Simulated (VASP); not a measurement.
# Al in VASP: a series of runs

Runs on Al. Level: PBE+D3(BJ). Tasks: relaxation of the atoms, single point.

Everything below comes from runs of VASP 6.6.1. Logs are shortened: lines on timing, memory, paths and dates and some standing lists are left out, and cuts for length are marked.

## Step 1: The cell of the first run

The cell holds a slab with vacuum, 19 atoms: a = 5.728 Å, b = 8.591 Å, c = 16.677 Å, α = 90.00°, β = 90.00°, γ = 60.00°.

## Step 2: Relaxation of the atoms, PBE+D3(BJ)

INCAR

```
SYSTEM = Al
  PREC = Accurate
  ENCUT = 520
  EDIFF = 1E-6
  ISMEAR = -1
  SIGMA = 0.1
  LREAL = Auto
  LASPH = .TRUE.
  NELM = 60
  ALGO = Normal
  ISIF = 2
  LWAVE = .FALSE.
  LCHARG = .FALSE.
  GGA = PE
  IVDW = 12
  IBRION = 2
  NSW = 45
  EDIFFG = -0.08
```

KPOINTS

```
Automatic mesh
0
G
  3 2 1
  0 0 0
```

POSCAR

```
Al
1.0
    5.7275650000      0.0000000000      0.0000000000
    4.2956740000      7.4403250000      0.0000000000
    0.0000000000      0.0000000000     16.6765370000
Al
19
Selective dynamics
Direct
    0.1666667000      0.1111111000      0.0599645000  F F F
    0.6666667000      0.1111111000      0.0599645000  F F F
    0.1666667000      0.4444444000      0.0599645000  F F F
    0.6666667000      0.4444444000      0.0599645000  F F F
    0.1666667000      0.7777778000      0.0599645000  F F F
    0.6666667000      0.7777778000      0.0599645000  F F F
   -0.1666667000      0.2222222000      0.2001776000  T T T
    0.3333333000      0.2222222000      0.2001776000  T T T
   -0.1666667000      0.5555556000      0.2001776000  T T T
    0.3333333000      0.5555556000      0.2001776000  T T T
   -0.1666667000      0.8888889000      0.2001776000  T T T
    0.3333333000      0.8888889000      0.2001776000  T T T
    0.0000000000      0.0000000000      0.3403906000  T T T
    0.5000000000      0.0000000000      0.3403906000  T T T
    0.0000000000      0.3333333000      0.3403906000  T T T
    0.5000000000      0.3333333000      0.3403906000  T T T
    0.0000000000      0.6666667000      0.3403906000  T T T
    0.5000000000      0.6666667000      0.3403906000  T T T
    0.6566805000      0.7791851000      0.4531239000  T T T
```

Potentials or basis: VASP PAW PBE potentials, release 64 (Al).

The run is started by

```console
cat potpaw_PBE.64/Al/POTCAR > POTCAR
mpirun -np 1 vasp_std > vasp.out
```

OUTCAR:

```text
SYSTEM = Al
   PREC = Accurate
   ENCUT = 520
   EDIFF = 1E-6
   ISMEAR = -1
   LREAL = Auto
   LASPH = .TRUE.
   NELM = 60
   ISIF = 2
   GGA = PE
   IVDW = 12
   IBRION = 2
   NSW = 45
   EDIFFG = -0.08
 IVDW          = 12

 ion  position               nearest neighbor table
   1  0.167  0.111  0.060-   3 2.86   5 2.86   6 2.86   4 2.86   2 2.86   2 2.86   8 2.86  12 2.86
                             7 2.86
   2  0.667  0.111  0.060-   4 2.86   6 2.86   5 2.86   3 2.86   1 2.86   1 2.86   7 2.86  11 2.86
                             8 2.86
   3  0.167  0.444  0.060-   1 2.86   2 2.86   4 2.86   4 2.86   8 2.86   6 2.86   9 2.86  10 2.86
                             5 2.86
   4  0.667  0.444  0.060-   2 2.86   1 2.86   3 2.86   3 2.86   7 2.86   5 2.86  10 2.86   9 2.86
                             6 2.86
   5  0.167  0.778  0.060-   1 2.86   2 2.86   6 2.86   6 2.86  12 2.86  10 2.86   4 2.86  11 2.86
                             3 2.86
   6  0.667  0.778  0.060-   2 2.86   1 2.86   5 2.86   5 2.86  11 2.86   9 2.86   3 2.86  12 2.86
                             4 2.86
   7  0.833  0.222  0.200-  13 2.86  16 2.86  15 2.86  11 2.86  12 2.86   8 2.86   8 2.86   2 2.86
                             4 2.86  10 2.86   1 2.86   9 2.86
   8  0.333  0.222  0.200-  14 2.86  15 2.86  16 2.86  12 2.86  11 2.86   7 2.86   7 2.86   1 2.86
                             3 2.86   9 2.86   2 2.86  10 2.86
   9  0.833  0.556  0.200-  18 2.86  17 2.86  15 2.86  11 2.86  12 2.86  10 2.86  10 2.86   6 2.86
[... 4 lines left out ...]
                            12 2.86   6 2.86   2 2.86   5 2.86
  12  0.333  0.889  0.200-  18 2.86  13 2.86  14 2.86  10 2.86   8 2.86   9 2.86   7 2.86  11 2.86
                            11 2.86   5 2.86   1 2.86   6 2.86
  13  0.000  0.000  0.340-   7 2.86  12 2.86  11 2.86  15 2.86  17 2.86  18 2.86  16 2.86  14 2.86
                            14 2.86
  14  0.500  0.000  0.340-  19 2.50   8 2.86  11 2.86  12 2.86  18 2.86  16 2.86  17 2.86  15 2.86
                            13 2.86  13 2.86
  15  0.000  0.333  0.340-   8 2.86   7 2.86   9 2.86  13 2.86  14 2.86  16 2.86  16 2.86  18 2.86
                            17 2.86
  16  0.500  0.333  0.340-   7 2.86   8 2.86  10 2.86  14 2.86  13 2.86  15 2.86  15 2.86  17 2.86
                            18 2.86
  17  0.000  0.667  0.340-  19 2.54  11 2.86  10 2.86   9 2.86  13 2.86  14 2.86  18 2.86  18 2.86
                            16 2.86  15 2.86
  18  0.500  0.667  0.340-  19 2.48  12 2.86   9 2.86  10 2.86  14 2.86  13 2.86  17 2.86  17 2.86
                            15 2.86  16 2.86
  19  0.657  0.779  0.453-  18 2.48  14 2.50  17 2.54

  LATTYP: Found a simple monoclinic cell.
 ALAT       =     5.7275650000
 B/A-ratio  =     2.9116277161
 C/A-ratio  =     1.3228756151
 COS(beta)  =    -0.1889822093

  Lattice vectors:

 A1 = (   5.7275650000,   0.0000000000,   0.0000000000)
 A2 = (   0.0000000000,   0.0000000000, -16.6765370000)
 A3 = (  -1.4318910000,   7.4403250000,   0.0000000000)

Analysis of symmetry for initial positions (statically):
=====================================================================
 Subroutine PRICEL returns:
[... 154 lines left out ...]
   dimension x,y,z NGX =    48 NGY =   64 NGZ =  126
   dimension x,y,z NGXF=    96 NGYF=  128 NGZF=  252
   ions per type =              19
   NGX,Y,Z   is equivalent  to a cutoff of  13.93, 12.38, 12.56 a.u.
   NGXF,Y,Z  is equivalent  to a cutoff of  27.86, 24.77, 25.12 a.u.
 SYSTEM =  Al
   PREC   = accura    normal or accurate (medium, high low for compatibility)
   ISTART =      0    job   : 0-new  1-cont  2-samecut
   ICHARG =      2    charge: 1-file 2-atom 10-const
   ISPIN  =      1    spin polarized calculation?
   LNONCOLLINEAR =      F non collinear calculations
   LSORBIT =      F    spin-orbit coupling
   LASPH  =      T    aspherical Exc in radial PAW
   ENCUT  =  520.0 eV  38.22 Ry    6.18 a.u.  10.65 15.97 31.01*2*pi/ulx,y,z
   NELM   =     60;   NELMIN=  2; NELMDL= -5     # of ELM steps
   EDIFF  = 0.1E-05   stopping-criterion for ELM
   LREAL  =      T    real-space projection
   EDIFFG = -.8E-01   stopping-criterion for IOM
   NSW    =     45    number of steps for IOM
   IBRION =      2    ionic relax: 0-MD 1-quasi-New 2-CG
   NFREE  =      1    steps in history (QN), initial steepest desc. (CG)
   ISIF   =      2    stress and relaxation
   ISYM   =      2    0-nonsym 1-usesym 2-fastsym
   POTIM  = 0.5000    time-step for ionic-motion
   TEBEG  =    0.0;   TEEND  =   0.0 temperature during run
   PSTRESS=    0.0 pullay stress
   NELECT =      57.0000    total number of electrons
   NUPDOWN=      -1.0000    fix difference up-down
   EMIN   =  10.00;   EMAX   =-10.00  energy-range for DOS
   EFERMI =   0.00;   METHOD = LEGACY
   ISMEAR =    -1;   SIGMA  =   0.10  broadening in eV -4-tet -1-fermi 0-gaus
   EFERMI_NEDOS =   21; number of points for ismear=-14 and -15
   IALGO  =     38    algorithm
   IMIX   =      4    mixing-type and parameters
     AMIX     =   0.40;   BMIX     =  1.00
     AMIX_MAG =   1.60;   BMIX_MAG =  1.00
  volume/ion in A,a.u.               =      37.40       252.41
  Fermi-wavevector in a.u.,A,eV,Ry     =   0.706009  1.334164  6.781815  0.498449
  Thomas-Fermi vector in A             =   1.791675
   LORBIT       =      0    0 simple, 1 ext, 2 COOP (PROOUT), +10 PAW based schemes
   GGA     = PE    functional components
   LHFCALC =     F    Hartree Fock is set to
   AEXX    =    0.0000 exact exchange contribution
   IVDW    =    12    specifies the selected vdW correction
   LEPSILON=     F    determine dielectric tensor
   LRPA    =     F    only Hartree local field effects (RPA)
 conjugate gradient relaxation of ions
 non-spin polarized calculation
  energy-cutoff  :      520.00
  volume of cell :      710.67
 maximum number of plane-waves:     19144
 NGX is ok and might be reduce to    42
   NGX = 21   NGY = 31   NGZ = 63

--------------------------------------- Ionic step        1  -------------------------------------------

 number of electron      57.0000000 magnetization

 Free energy of the ion-electron system (eV)
  ---------------------------------------------------
  ext. energy  EPLUGINS =         0.00000000
  ---------------------------------------------------
  free energy    TOTEN  =       -66.53707186 eV

  energy without entropy =      -66.18020457  energy(sigma->0) =      -66.35863821

------------------------ aborting loop because EDIFF is reached ----------------------------------------

 Edisp (eV)   -4.37904

 E8    (eV) :    -2.0345
[... 276 lines left out ...]
--------------------------------------- Ionic step        6  -------------------------------------------

 number of electron      57.0000000 magnetization

 Free energy of the ion-electron system (eV)
  ---------------------------------------------------
  ext. energy  EPLUGINS =         0.00000000
  ---------------------------------------------------
  free energy    TOTEN  =       -66.76500480 eV

  energy without entropy =      -66.39922257  energy(sigma->0) =      -66.58211368

 E-fermi :   1.0456     XC(G=0):  -5.7008

 val. band max:        1.0101716961   @ k =   0.0000   0.5000   0.0000
 cond. band min:       1.0779964777   @ k =   0.3333   0.0000   0.0000
 fundamental gap:      0.0678247817
 Fermi energy:         1.0455811678

 k-point     1 :       0.0000    0.0000    0.0000
  band No.  band energies     occupation
      1      -9.2589      2.00000
      2      -7.5839      2.00000
      3      -6.6461      2.00000
      4      -6.5940      2.00000
      5      -5.3127      2.00000
      6      -4.9484      2.00000
[... 203 lines left out ...]
  FREE ENERGIE OF THE ION-ELECTRON SYSTEM (eV)
  ---------------------------------------------------
  free  energy   TOTEN  =       -71.1456723284 eV

  energy  without entropy=      -70.7798900972  energy(sigma->0) =      -70.96278121

 reached required accuracy - stopping structural energy minimisation
```

OSZICAR:

```text
N       E                     dE             d eps       ncg     rms          rms(c)
DAV:   1     0.176901786025E+03    0.17690E+03   -0.17960E+04   304   0.109E+03
DAV:   2    -0.560467195573E+02   -0.23295E+03   -0.22405E+03   386   0.169E+02
DAV:   3    -0.695007695460E+02   -0.13454E+02   -0.13165E+02   416   0.391E+01
[... 56 lines left out ...]
DAV:   3    -0.667650185036E+02    0.38371E-04   -0.62582E-04   440   0.108E-01    0.470E-02
DAV:   4    -0.667650113643E+02    0.71393E-05   -0.10870E-04   410   0.449E-02    0.479E-02
DAV:   5    -0.667650052767E+02    0.60877E-05   -0.38308E-05   408   0.235E-02    0.164E-02
DAV:   6    -0.667650047059E+02    0.57079E-06   -0.11498E-05   408   0.116E-02    0.318E-03
DAV:   7    -0.667650047968E+02   -0.90894E-07   -0.10720E-06   224   0.478E-03
   6 F= -.71145672E+02 E0= -.70962781E+02  d E =-.962817E-02
```

CONTCAR:

```text
Al
   1.00000000000000
     5.7275650000000002    0.0000000000000000    0.0000000000000000
     4.2956740000000000    7.4403249999999996    0.0000000000000000
     0.0000000000000000    0.0000000000000000   16.6765369999999997
  Al
[... 14 lines left out ...]
     0.3332321751789339    0.8889241740866998    0.1990295395593462   T   T   T
     0.0002684031834799    0.0011006102415237    0.3416970875879436   T   T   T
     0.4919384509244726    0.0106456931464441    0.3371137705347212   T   T   T
     0.9972698325083692    0.3341283066634203    0.3413506270692416   T   T   T
     0.5041008604569738    0.3304497888074883    0.3404166442846895   T   T   T
     0.0091091408904772    0.6622433317792807    0.3378792444094063   T   T   T
[... 7 lines left out ...]
  0.00000000E+00  0.00000000E+00  0.00000000E+00
  0.00000000E+00  0.00000000E+00  0.00000000E+00
[... 11 lines left out ...]
  0.00000000E+00  0.00000000E+00  0.00000000E+00
  0.00000000E+00  0.00000000E+00  0.00000000E+00
```

Run time: 8.1 min. Hardware: 1 thread of Intel Xeon 6975P-C (Granite Rapids), shared host; peak memory 0.82 GiB.

What came out:

* Free energy: -71.1457 eV
* Energy gained by relaxing: 12.1 meV/atom
* Ionic steps: 6
* Dispersion energy per atom: -0.231 eV

The path:
| step | energy change (eV) | largest force on free atoms (eV/Å) | pressure (GPa) |
| --- | --- | --- | --- |
| 1 | 0.0000 | 1.5959 | -1.34 |
| 2 | -0.1814 | 0.6237 | -1.51 |
| 3 | -0.2199 | 0.1469 | -1.56 |
| 4 | -0.2199 | 0.1529 | -1.56 |
| 5 | -0.2261 | 0.0911 | -1.58 |
| 6 | -0.2296 | 0.0580 | -1.59 |

Final structure:
```cif
data_structure
_symmetry_space_group_name_H-M 'P 1'
_symmetry_Int_Tables_number 1
_cell_length_a 5.7276
_cell_length_b 8.5913
_cell_length_c 16.6765
_cell_angle_alpha 90.000
_cell_angle_beta 90.000
_cell_angle_gamma 60.000
_cell_volume 710.67
loop_
_atom_site_label
_atom_site_type_symbol
_atom_site_fract_x
_atom_site_fract_y
_atom_site_fract_z
_atom_site_occupancy
Al1 Al 0.16667 0.11111 0.05996 1
Al2 Al 0.66667 0.11111 0.05996 1
Al3 Al 0.16667 0.44444 0.05996 1
Al4 Al 0.66667 0.44444 0.05996 1
Al5 Al 0.16667 0.77778 0.05996 1
Al6 Al 0.66667 0.77778 0.05996 1
Al7 Al 0.83293 0.22209 0.19947 1
Al8 Al 0.33456 0.22136 0.19941 1
Al9 Al 0.83284 0.55579 0.19887 1
Al10 Al 0.33338 0.55581 0.19939 1
Al11 Al 0.83323 0.88915 0.19887 1
Al12 Al 0.33323 0.88892 0.19903 1
Al13 Al 0.00027 0.00110 0.34170 1
Al14 Al 0.49194 0.01065 0.33711 1
Al15 Al 0.99727 0.33413 0.34135 1
Al16 Al 0.50410 0.33045 0.34042 1
Al17 Al 0.00911 0.66224 0.33788 1
Al18 Al 0.49560 0.66151 0.33667 1
Al19 Al 0.65858 0.77912 0.46289 1
```

Caveat: the k points lie up to 0.42 Å⁻¹ apart; the relaxation stopped at a loose force limit of 0.08 eV/Å, so its end isn't a converged minimum.

## Step 3: Single point, PBE+D3(BJ)

INCAR

```
SYSTEM = Al
PREC = Accurate
ENCUT = 520
EDIFF = 1E-6
ISMEAR = -1
SIGMA = 0.1
LREAL = Auto
LASPH = .True.
NELM = 100
ALGO = Normal
ISIF = 2
LWAVE = .False.
LCHARG = .False.
GGA = PE
IVDW = 12
NBANDS = 44
```

KPOINTS

```
regular mesh
0
Gamma
  3 2 1
  0 0 0
```

POSCAR

```
Al
1.0
    5.7275650000      0.0000000000      0.0000000000
    4.2956740000      7.4403250000      0.0000000000
    0.0000000000      0.0000000000     16.6765370000
Al
19
Direct
    0.1666667000      0.1111111000      0.0599645000
    0.6666667000      0.1111111000      0.0599645000
    0.1666667000      0.4444444000      0.0599645000
    0.6666667000      0.4444444000      0.0599645000
    0.1666667000      0.7777778000      0.0599645000
    0.6666667000      0.7777778000      0.0599645000
   -0.1649666677      0.2206813780      0.1997368221
    0.3348579193      0.2215352025      0.1992844400
   -0.1678119002      0.5558037472      0.1986229455
    0.3344139131      0.5550428800      0.1992898338
   -0.1657691706      0.8890923058      0.1991506420
    0.3334529811      0.8887948702      0.1992780731
    0.0025883027      0.0000683760      0.3426918064
    0.4952430604      0.0088032988      0.3373223701
   -0.0017982597      0.3335102576      0.3410945645
    0.5051123016      0.3307538513      0.3394672738
    0.0069725679      0.6623820748      0.3378574190
    0.4969406669      0.6620494723      0.3371923945
    0.6569435132      0.7821812928      0.4644040211
```

Potentials or basis: VASP PAW PBE potentials, release 64 (Al).

The run is started by

```console
cat potpaw_PBE.64/Al/POTCAR > POTCAR
mpirun -np 1 vasp_std > vasp.out
```

It took 4.5 min on 1 thread of Intel Xeon Platinum 8488C (Sapphire Rapids), shared host; peak memory 0.69 GiB.

The run converged. Its results:

```
Free energy                : -71.1468 eV
Largest force              : 0.125 eV/Å
Dispersion energy per atom : -0.230 eV
```

Forces in eV/Å, atoms in the order of the input:
```
Al  -0.001 -0.063  0.016
Al   0.004 -0.057 -0.020
Al  -0.060  0.098 -0.050
Al   0.061 -0.009 -0.005
Al  -0.047  0.028  0.026
Al   0.044  0.002 -0.017
Al   0.001  0.013  0.019
Al  -0.007 -0.021  0.030
Al   0.008 -0.001  0.019
Al   0.000  0.023  0.035
Al  -0.011 -0.010  0.025
Al   0.010 -0.003  0.017
Al   0.001 -0.017 -0.019
Al  -0.001  0.048 -0.040
Al  -0.002  0.020 -0.003
Al   0.001 -0.015  0.005
Al   0.025 -0.019 -0.028
Al  -0.027 -0.017 -0.033
Al   0.000  0.000  0.024
```

Levels at points of the mesh, in eV from the Fermi level:
| k point | band 25 | band 26 | band 27 | band 28 | band 29 | band 30 | band 31 | band 32 |
| --- | --- | --- | --- | --- | --- | --- | --- | --- |
| (0.00, 0.00, 0.00) | -0.42 | -0.35 | -0.25 | -0.13 | -0.09 | 0.06 | 0.17 | 0.94 |
| (0.00, 0.50, 0.00) | -1.00 | -0.54 | -0.40 | -0.25 | -0.13 | -0.10 | -0.03 | 0.90 |

Caveat: the k points lie up to 0.42 Å⁻¹ apart.

## Step 4: Single point, PBE+D3(BJ)

INCAR

```
SYSTEM = Al
  PREC = Accurate
  ENCUT = 520
  EDIFF = 1E-7
  ISMEAR = -1
  SIGMA = 0.1
  LREAL = Auto
  LASPH = .True.
  NELM = 100
  ALGO = Normal
  ISIF = 2
  LWAVE = .False.
  LCHARG = .False.
  GGA = PE
  IVDW = 12
  NBANDS = 44
```

KPOINTS is that of step 3.

POSCAR

```
Al
1.0
    5.7275650000      0.0000000000      0.0000000000
    4.2956740000      7.4403250000      0.0000000000
    0.0000000000      0.0000000000     16.6765370000
Al
19
Direct
    0.1666684695      0.1111107378      0.0599644878
    0.6666715249      0.1111107378      0.0599644878
    0.1666708227      0.4444429511      0.0599644878
    0.6666738781      0.4444429511      0.0599644878
    0.1666731759      0.7777751644      0.0599644878
    0.6666762313      0.7777751644      0.0599644878
   -0.2063447799      0.2369251343      0.1912267517
    0.2968217287      0.2309845336      0.1911607908
   -0.2546518511      0.5905790406      0.2062058808
    0.3102749454      0.5261060505      0.1970972751
   -0.1436937022      0.8637794720      0.1991780428
    0.2897414225      0.8997859637      0.2047307544
   -0.0326485315     -0.0059137202      0.3354413449
    0.4195804666      0.0443529013      0.3375700842
   -0.0869220718      0.3393534557      0.3489873227
    0.4721764026      0.3273244112      0.3360409898
   -0.0866609068      0.6867038738      0.3447358405
    0.4280349019      0.6637613276      0.3308960367
    0.4454358659      0.7981371781      0.4669794454
```

The run is started by

```console
cat potpaw_PBE.64/Al/POTCAR > POTCAR
mpirun -np 1 vasp_std > vasp.out
```

It took 4.3 min on 1 thread of Intel Xeon Platinum 8488C (Sapphire Rapids), shared host; peak memory 0.69 GiB.

Results (log left out):

* Free energy: -70.1862 eV
* Largest force: 1.114 eV/Å
* Dispersion energy per atom: -0.233 eV

Forces on the atoms (eV/Å):
```
Al  -0.072 -0.160 -0.198
Al  -0.204 -0.222 -0.201
Al  -0.284  0.083 -0.479
Al   0.035  0.254 -0.223
Al   0.011 -0.020  0.099
Al  -0.139  0.062  0.085
Al   0.397 -0.542  0.702
Al  -0.248 -0.613  0.682
Al   0.559 -0.844 -0.434
Al   0.072  1.085  0.242
Al  -0.668  0.530 -0.023
Al   0.567  0.288 -0.527
Al  -0.182  0.401  0.401
Al   0.104 -0.703  0.069
Al   0.787  0.209 -0.325
Al  -0.549  0.256  0.019
Al  -0.113 -0.182  0.139
Al  -0.313 -0.271  0.053
Al   0.238  0.388 -0.083
```

Levels at points of the mesh, in eV from the Fermi level:
```csv
k point,band 24,band 25,band 26,band 27,band 28,band 29,band 30,band 31,band 32,band 33
"(0.00, 0.00, 0.00)",-0.80,-0.45,-0.39,-0.36,-0.17,-0.03,0.08,0.14,0.86,0.99
"(0.00, 0.50, 0.00)",-1.50,-1.13,-0.62,-0.32,-0.25,-0.18,-0.09,-0.03,0.79,1.15
```

Caveat: the k points lie up to 0.42 Å⁻¹ apart.
